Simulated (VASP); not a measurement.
Computed with PBE GGA with D4 dispersion, VASP's PBE PAW potentials (set 64) (plane waves; VASP).

Input for VASP

**POSCAR**
```
PtTe2
1
    2.0277240298    -3.5121206591     0.0000000000
    2.0277240298     3.5121206591    -0.0000000000
    0.0000000000    -0.0000000000     5.0698855014
Te Pt
2 1
Direct
  0.3333330000   0.6666670000   0.2670621708
  0.6666670000   0.3333330000   0.7329378292
  0.0000000000   1.0000000000   1.0000000000
```

**INCAR**
```
! general
SYSTEM   =  PtTe2
PREC     =  Accurate
ENCUT    =  520   ! plane-wave cut-off (eV)
LREAL    =  .FALSE.   ! projection in real space or not
LASPH    =  .TRUE.
ICHARG   =  11

! electronic loop
EDIFF    =  1E-7
NELM     =  100   ! most electronic steps
ALGO     =  Normal   ! blocked Davidson
LMAXMIX  =  6   ! l cut-off of mixed one-centre charges

! smearing
ISMEAR   =  0   ! Gaussian
SIGMA    =  0.05

! functional
GGA      =  PE   ! PBE
IVDW     =  13

! output
LWAVE    =  .FALSE.
LCHARG   =  .FALSE.
LORBIT   =  11   ! lm-projected
```

KPOINTS:
```
k-points along high-symmetry lines
10
Line-mode
Reciprocal
  0.000000   0.000000   0.000000 ! GAMMA
  0.500000   0.000000   0.000000 ! M

  0.500000   0.000000   0.000000 ! M
  0.333333   0.333333   0.000000 ! K

  0.333333   0.333333   0.000000 ! K
  0.000000   0.000000   0.000000 ! GAMMA

  0.000000   0.000000   0.000000 ! GAMMA
  0.000000   0.000000   0.500000 ! A

  0.000000   0.000000   0.500000 ! A
  0.500000   0.000000   0.500000 ! L

  0.500000   0.000000   0.500000 ! L
  0.333333   0.333333   0.500000 ! H

  0.333333   0.333333   0.500000 ! H
  0.000000   0.000000   0.500000 ! A

  0.500000   0.000000   0.500000 ! L
  0.500000   0.000000   0.000000 ! M

  0.333333   0.333333   0.500000 ! H
  0.333333   0.333333   0.000000 ! K
```

POTCAR, in this order: Te Pt (PBE.64 set). Program: vasp_std. Read from the step before: CHGCAR.

What VASP printed:

File OUTCAR:
```
 ion  position               nearest neighbor table
   1  0.333  0.667  0.267-   3 2.70   3 2.70   3 2.70   2 3.33   2 3.33   2 3.33   2 3.58   2 3.58
                             2 3.58
   2  0.667  0.333  0.733-   3 2.70   3 2.70   3 2.70   1 3.33   1 3.33   1 3.33   1 3.58   1 3.58
                             1 3.58
   3  0.000  0.000  0.000-   1 2.70   2 2.70   2 2.70   1 2.70   2 2.70   1 2.70
  LATTYP: Found a hexagonal cell.
 ALAT       =     4.0554477268
 C/A-ratio  =     1.2501419924
 Subroutine PRICEL returns:
 Original cell was already a primitive cell.
 Subroutine GETGRP returns: Found 12 space group operations
The static configuration has the point symmetry D_3d.
The dynamic configuration has the point symmetry D_3d.
 Subroutine INISYM returns: Found 12 space group operations
   k-points           NKPTS =     90   k-points in BZ     NKDIM =     90   number of bands    NBANDS=     15
   number of dos      NEDOS =    301   number of ions     NIONS =      3
   total plane-waves  NPLWV =  36000
   dimension x,y,z NGX =    30 NGY =   30 NGZ =   40
   dimension x,y,z NGXF=    60 NGYF=   60 NGZF=   80
   ions per type =               2   1
   PREC   = accura    normal or accurate (medium, high low for compatibility)
   ISTART =      0    job   : 0-new  1-cont  2-samecut
   ICHARG =     11    charge: 1-file 2-atom 10-const
   ISPIN  =      1    spin polarized calculation?
...
```

File OSZICAR:
```
       N       E                     dE             d eps       ncg     rms          rms(c)
DAV:   1     0.109887060716E+03    0.10989E+03   -0.94060E+03  2708   0.124E+03
DAV:   2    -0.864375604583E+01   -0.11853E+03   -0.11574E+03  3534   0.218E+02
DAV:   3    -0.129611661704E+02   -0.43174E+01   -0.42612E+01  3253   0.438E+01
DAV:   4    -0.130201586399E+02   -0.58992E-01   -0.58794E-01  3726   0.554E+00
DAV:   5    -0.130209811144E+02   -0.82247E-03   -0.82244E-03  3387   0.548E-01
DAV:   6    -0.130210130888E+02   -0.31974E-04   -0.31973E-04  3938   0.834E-02
DAV:   7    -0.130210139928E+02   -0.90400E-06   -0.90402E-06  3166   0.112E-02
DAV:   8    -0.130210140380E+02   -0.45187E-07   -0.45192E-07  3018   0.214E-03
   1 F= -.14830165E+02 E0= -.14828903E+02  d E =-.252556E-02
```

OUTCAR:
```
 val. band max:        8.8374944023   @ k =   0.0741   0.0741   0.5000

 cond. band min:       8.8656673179   @ k =   0.1481   0.1481   0.5000



 k-point     1 :       0.0000    0.0000    0.0000
  band No.  band energies     occupation
      1      -5.2164      2.00000
      2      -1.5555      2.00000
      3       2.1454      2.00000
      4       3.2117      2.00000
      5       3.2118      2.00000
      6       5.1811      2.00000
      7       5.1811      2.00000
      8       6.2431      2.00000
      9       8.4003      2.00000
     10       8.4003      2.00000
     11       9.6521      0.00000
     12       9.6521      0.00000
     13      10.5222      0.00000
     14      11.4681      0.00000
     15      13.0777      0.00000

 k-point     2 :       0.0556    0.0000    0.0000
  band No.  band energies     occupation
      1      -5.1832      2.00000
      2      -1.5792      2.00000
      3       2.1844      2.00000
      4       3.2299      2.00000
      5       3.2445      2.00000
      6       5.1548      2.00000
      7       5.1649      2.00000
      8       6.2035      2.00000
      9       8.1103      2.00000
     10       8.2557      2.00000
     11       9.4144      0.00000
     12       9.7859      0.00000
     13      10.7279      0.00000
     14      11.6819      0.00000
     15      13.2628      0.00000

 k-point     3 :       0.1111    0.0000    0.0000
  band No.  band energies     occupation
      1      -5.0844      2.00000
      2      -1.6477      2.00000
      3       2.2998      2.00000
      4       3.2835      2.00000
      5       3.3388      2.00000
      6       5.0658      2.00000
      7       5.1202      2.00000
      8       6.0695      2.00000
      9       7.5216      2.00000
     10       7.9309      2.00000
     11       9.0018      0.00007
     12      10.0782      0.00000
     13      10.8875      0.00000
     14      12.2365      0.00000
     15      13.5835      0.00000

...
```

The density is held fixed in this step, so its total energy and stress have no physical meaning. Unless said otherwise, spin-orbit coupling is left out, though it shifts the bands of the heavy elements here.

The compound is PtTe2 in the 1T layered structure. It was relaxed first.
